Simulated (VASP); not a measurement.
Method: PBE GGA, VASP's PBE PAW potentials (set 64) (plane waves; VASP 6.6.1).

VASP input:

**QPOINTS**
```
k-points along high-symmetry lines
13
Line-mode
Cartesian
  0.000000   0.000000   0.000000 ! GAMMA
  0.000000   0.239890   0.000000 ! X

  0.000000   0.239890   0.000000 ! X
  0.059972   0.239890   0.059972 ! U

  0.179917   0.179917  -0.000000 ! K
  0.000000   0.000000   0.000000 ! GAMMA

  0.000000   0.000000   0.000000 ! GAMMA
  0.119945   0.119945   0.119945 ! L

  0.119945   0.119945   0.119945 ! L
  0.119945   0.239890  -0.000000 ! W

  0.119945   0.239890  -0.000000 ! W
  0.000000   0.239890   0.000000 ! X
```

File POSCAR:
```
Ag
1
    0.0000000000     8.3371549884     8.3371549884
    8.3371549884     0.0000000000     8.3371549884
    8.3371549884     8.3371549884     0.0000000000
Ag
64
Direct
  0.0000000000   0.0000000000   0.0000000000
  0.0000000000   0.0000000000   0.2500000000
  0.0000000000   0.0000000000   0.5000000000
  0.0000000000   0.0000000000   0.7500000000
  0.0000000000   0.2500000000   0.0000000000
  0.0000000000   0.2500000000   0.2500000000
  0.0000000000   0.2500000000   0.5000000000
  0.0000000000   0.2500000000   0.7500000000
  0.0000000000   0.5000000000   0.0000000000
  0.0000000000   0.5000000000   0.2500000000
  0.0000000000   0.5000000000   0.5000000000
  0.0000000000   0.5000000000   0.7500000000
  0.0000000000   0.7500000000   0.0000000000
  0.0000000000   0.7500000000   0.2500000000
  0.0000000000   0.7500000000   0.5000000000
  0.0000000000   0.7500000000   0.7500000000
  0.2500000000   0.0000000000   0.0000000000
  0.2500000000   0.0000000000   0.2500000000
  0.2500000000   0.0000000000   0.5000000000
  0.2500000000   0.0000000000   0.7500000000
  0.2500000000   0.2500000000   0.0000000000
  0.2500000000   0.2500000000   0.2500000000
  0.2500000000   0.2500000000   0.5000000000
  0.2500000000   0.2500000000   0.7500000000
  0.2500000000   0.5000000000   0.0000000000
  0.2500000000   0.5000000000   0.2500000000
  0.2500000000   0.5000000000   0.5000000000
  0.2500000000   0.5000000000   0.7500000000
  0.2500000000   0.7500000000   0.0000000000
  0.2500000000   0.7500000000   0.2500000000
  0.2500000000   0.7500000000   0.5000000000
  0.2500000000   0.7500000000   0.7500000000
  0.5000000000   0.0000000000   0.0000000000
  0.5000000000   0.0000000000   0.2500000000
  0.5000000000   0.0000000000   0.5000000000
  0.5000000000   0.0000000000   0.7500000000
  0.5000000000   0.2500000000   0.0000000000
  0.5000000000   0.2500000000   0.2500000000
  0.5000000000   0.2500000000   0.5000000000
  0.5000000000   0.2500000000   0.7500000000
  0.5000000000   0.5000000000   0.0000000000
  0.5000000000   0.5000000000   0.2500000000
  0.5000000000   0.5000000000   0.5000000000
  0.5000000000   0.5000000000   0.7500000000
  0.5000000000   0.7500000000   0.0000000000
  0.5000000000   0.7500000000   0.2500000000
  0.5000000000   0.7500000000   0.5000000000
  0.5000000000   0.7500000000   0.7500000000
  0.7500000000   0.0000000000   0.0000000000
  0.7500000000   0.0000000000   0.2500000000
  0.7500000000   0.0000000000   0.5000000000
  0.7500000000   0.0000000000   0.7500000000
  0.7500000000   0.2500000000   0.0000000000
  0.7500000000   0.2500000000   0.2500000000
  0.7500000000   0.2500000000   0.5000000000
  0.7500000000   0.2500000000   0.7500000000
  0.7500000000   0.5000000000   0.0000000000
  0.7500000000   0.5000000000   0.2500000000
  0.7500000000   0.5000000000   0.5000000000
  0.7500000000   0.5000000000   0.7500000000
  0.7500000000   0.7500000000   0.0000000000
  0.7500000000   0.7500000000   0.2500000000
  0.7500000000   0.7500000000   0.5000000000
  0.7500000000   0.7500000000   0.7500000000
```

INCAR:
```
ALGO = Normal
EDIFF = 1E-7
ENCUT = 400
GGA = PE
IBRION = 6
ISIF = 2
ISMEAR = 1
LASPH = .TRUE.
LCHARG = .FALSE.
LMAXMIX = 4
LPHON_DISPERSION = .TRUE.
LREAL = .FALSE.
LWAVE = .FALSE.
NELM = 100
NFREE = 2
NSW = 1
POTIM = 0.015
PREC = Accurate
SIGMA = 0.1
SYSTEM = Ag
```

### KPOINTS
```
Automatic mesh
0
Gamma
3 3 3
0 0 0
```

POTCAR, in this order: Ag (PBE.64 set). Program: vasp_std.

Output of the run:

### OSZICAR
```
       N       E                     dE             d eps       ncg     rms          rms(c)
DAV:   1     0.451051166302E+04    0.45105E+04   -0.30889E+05  3384   0.135E+03
DAV:   2    -0.173228837986E+02   -0.45278E+04   -0.43038E+04  3448   0.342E+02
DAV:   3    -0.186834775840E+03   -0.16951E+03   -0.16516E+03  3592   0.683E+01
DAV:   4    -0.188633268849E+03   -0.17985E+01   -0.17929E+01  3576   0.694E+00
DAV:   5    -0.188646205448E+03   -0.12937E-01   -0.12934E-01  3592   0.587E-01    0.358E+01
DAV:   6    -0.174117355240E+03    0.14529E+02   -0.53621E+01  3488   0.156E+01    0.241E+01
DAV:   7    -0.173773861599E+03    0.34349E+00   -0.66148E-01  3488   0.119E+00    0.139E+01
DAV:   8    -0.173620521459E+03    0.15334E+00   -0.36793E-02  3536   0.370E-01    0.378E-01
DAV:   9    -0.173621053840E+03   -0.53238E-03   -0.10958E-03  3528   0.548E-02    0.128E-01
DAV:  10    -0.173621544987E+03   -0.49115E-03   -0.35826E-04  3480   0.413E-02    0.222E-02
DAV:  11    -0.173621549889E+03   -0.49023E-05   -0.10905E-05  3600   0.683E-03    0.453E-03
DAV:  12    -0.173621546701E+03    0.31880E-05   -0.33017E-07  2800   0.984E-04    0.298E-03
DAV:  13    -0.173621547209E+03   -0.50734E-06   -0.25871E-08  1888   0.301E-04    0.229E-04
DAV:  14    -0.173621547295E+03   -0.86540E-07   -0.24250E-09  1824   0.848E-05
   1 F= -.17362155E+03 E0= -.17361305E+03  d E =-.255050E-01
 Found     1 degrees of freedom:
       N       E                     dE             d eps       ncg     rms          rms(c)
DAV:   1    -0.173620375219E+03    0.11720E-02   -0.15525E+00  5100   0.173E+00    0.485E-02
DAV:   2    -0.173621127522E+03   -0.75230E-03   -0.76476E-03  5306   0.182E-01    0.372E-02
DAV:   3    -0.173621110370E+03    0.17152E-04   -0.65160E-05  5336   0.138E-02    0.283E-02
DAV:   4    -0.173621092557E+03    0.17813E-04   -0.76712E-05  5218   0.126E-02    0.544E-03
DAV:   5    -0.173621092097E+03    0.46019E-06   -0.11576E-06  5280   0.329E-03    0.340E-03
DAV:   6    -0.173621091918E+03    0.17848E-06   -0.38075E-07  5098   0.103E-03    0.148E-03
DAV:   7    -0.173621091872E+03    0.46537E-07   -0.26118E-07  4530   0.710E-04
   2 F= -.17362109E+03 E0= -.17361259E+03  d E =-.254964E-01
       N       E                     dE             d eps       ncg     rms          rms(c)
DAV:   1    -0.173618564061E+03    0.25279E-02   -0.55305E+00  5076   0.307E+00    0.975E-02
DAV:   2    -0.173621223956E+03   -0.26599E-02   -0.27254E-02  5306   0.342E-01    0.732E-02
DAV:   3    -0.173621151043E+03    0.72913E-04   -0.24622E-04  5340   0.272E-02    0.523E-02
DAV:   4    -0.173621095621E+03    0.55422E-04   -0.26676E-04  5190   0.237E-02    0.107E-02
DAV:   5    -0.173621092605E+03    0.30161E-05   -0.60434E-06  5280   0.605E-03    0.599E-03
DAV:   6    -0.173621091928E+03    0.67668E-06   -0.18870E-06  5228   0.216E-03    0.200E-03
DAV:   7    -0.173621091874E+03    0.54511E-07   -0.47400E-07  5248   0.987E-04
   3 F= -.17362109E+03 E0= -.17361259E+03  d E =-.254964E-01
```

File OUTCAR:
```
------------------------ aborting loop because EDIFF is reached ----------------------------------------
  FORCE on cell =-STRESS in cart. coord.  units (eV):
  Direction    XX          YY          ZZ          XY          YZ          ZX
  --------------------------------------------------------------------------------------
  Total      -11.0438376    -11.0442762    -11.0442762     -0.0000000      0.0000000      0.0000000
  in kB      -15.2667633    -15.2673696    -15.2673696     -0.0000000      0.0000000      0.0000000
  external PRESSURE =     -15.2671675 kB  Pullay stress =       0.0000000 kB
  volume of cell :     1159.00
      direct lattice vectors                 reciprocal lattice vectors
     0.000000000  8.337154988  8.337154988    -0.059972497  0.059972497  0.059972497
     8.337154988  0.000000000  8.337154988     0.059972497 -0.059972497  0.059972497
     8.337154988  8.337154988  0.000000000     0.059972497  0.059972497 -0.059972497
 POSITION                                       TOTAL-FORCE (eV/Angst)
 -----------------------------------------------------------------------------------
     -0.01500      0.00000      0.00000         0.061073      0.000000      0.000000
      2.08429      2.08429      0.00000        -0.007782     -0.008651      0.000000
      4.16858      4.16858      0.00000         0.000413      0.000518      0.000000
      6.25287      6.25287      0.00000        -0.008173     -0.009184      0.000000
      2.08429      0.00000      2.08429        -0.007782      0.000000     -0.008651
      4.16858      2.08429      2.08429        -0.000457     -0.000246     -0.000246
      6.25287      4.16858      2.08429        -0.000176     -0.000248     -0.000224
      8.33715      6.25287      2.08429         0.001582      0.000020     -0.000020
      4.16858      0.00000      4.16858         0.000413      0.000000      0.000518
      6.25287      2.08429      4.16858        -0.000176     -0.000224     -0.000248
      8.33715      4.16858      4.16858         0.000529      0.000000      0.000000
     10.42144      6.25287      4.16858        -0.000178     -0.000222     -0.000246
      6.25287      0.00000      6.25287        -0.008173      0.000000     -0.009184
      8.33715      2.08429      6.25287         0.001582     -0.000020      0.000020
     10.42144      4.16858      6.25287        -0.000178     -0.000246     -0.000222
     12.50573      6.25287      6.25287        -0.000461     -0.000247     -0.000247
      0.00000      2.08429      2.08429         0.001582     -0.000020     -0.000020
      2.08429      4.16858      2.08429        -0.000178     -0.000246      0.000222
      4.16858      6.25287      2.08429        -0.000461     -0.000247      0.000247
      6.25287      8.33715      2.08429        -0.008173      0.000000      0.009184
      2.08429      2.08429      4.16858        -0.000178      0.000222     -0.000246
      4.16858      4.16858      4.16858        -0.000609      0.000000     -0.000000
      6.25287      6.25287      4.16858        -0.000176      0.000224      0.000248
      8.33715      8.33715      4.16858         0.000389      0.000000     -0.000003
      4.16858      2.08429      6.25287        -0.000461      0.000247     -0.000247
      6.25287      4.16858      6.25287        -0.000176      0.000248      0.000224
      8.33715      6.25287      6.25287         0.000041      0.000001      0.000001
     10.42144      8.33715      6.25287         0.000078      0.000000     -0.000171
      6.25287      2.08429      8.33715        -0.008173      0.009184      0.000000
      8.33715      4.16858      8.33715         0.000389     -0.000003      0.000000
     10.42144      6.25287      8.33715         0.000078     -0.000171      0.000000
     12.50573      8.33715      8.33715        -0.000446      0.000000      0.000000
      0.00000      4.16858      4.16858         0.000529      0.000000      0.000000
      2.08429      6.25287      4.16858        -0.000178     -0.000222      0.000246
      4.16858      8.33715      4.16858         0.000413      0.000000     -0.000518
      6.25287     10.42144      4.16858        -0.000176     -0.000224      0.000248
      2.08429      4.16858      6.25287        -0.000178      0.000246     -0.000222
      4.16858      6.25287      6.25287        -0.000457      0.000246      0.000246
      6.25287      8.33715      6.25287         0.000080      0.000000      0.000171
      8.33715     10.42144      6.25287         0.000041     -0.000001      0.000001
      4.16858      4.16858      8.33715         0.000413     -0.000518      0.000000
      6.25287      6.25287      8.33715         0.000080      0.000171      0.000000
      8.33715      8.33715      8.33715        -0.000041      0.000000      0.000000
     10.42144     10.42144      8.33715         0.000078      0.000171      0.000000
      6.25287      4.16858     10.42144        -0.000176      0.000248     -0.000224
      8.33715      6.25287     10.42144         0.000041      0.000001     -0.000001
     10.42144      8.33715     10.42144         0.000078      0.000000      0.000171
     12.50573     10.42144     10.42144        -0.000461      0.000247      0.000247
      0.00000      6.25287      6.25287         0.001582      0.000020      0.000020
      2.08429      8.33715      6.25287        -0.007782      0.000000      0.008651
      4.16858     10.42144      6.25287        -0.000457     -0.000246      0.000246
      6.25287     12.50573      6.25287        -0.000176     -0.000248      0.000224
      2.08429      6.25287      8.33715        -0.007782      0.008651      0.000000
      4.16858      8.33715      8.33715        -0.000442      0.000000      0.000000
      6.25287     10.42144      8.33715         0.000080     -0.000171      0.000000
      8.33715     12.50573      8.33715         0.000389      0.000003      0.000000
      4.16858      6.25287     10.42144        -0.000457      0.000246     -0.000246
      6.25287      8.33715     10.42144         0.000080      0.000000     -0.000171
      8.33715     10.42144     10.42144         0.000041     -0.000001     -0.000001
     10.42144     12.50573     10.42144        -0.000178      0.000246      0.000222
      6.25287      6.25287     12.50573        -0.000176      0.000224     -0.000248
      8.33715      8.33715     12.50573         0.000389      0.000000      0.000003
     10.42144     10.42144     12.50573        -0.000178      0.000222      0.000246
     12.50573     12.50573     12.50573        -0.000609      0.000000      0.000000
 -----------------------------------------------------------------------------------
    total drift:                                0.000188     -0.000001     -0.000001
  FREE ENERGIE OF THE ION-ELECTRON SYSTEM (eV)
  ---------------------------------------------------
  free  energy   TOTEN  =      -173.6210918738 eV

  energy  without entropy=     -173.5955954418  energy(sigma->0) =     -173.61259306
```
(Selected blocks of OUTCAR.)

The cell is a supercell, built from Ag (fcc).
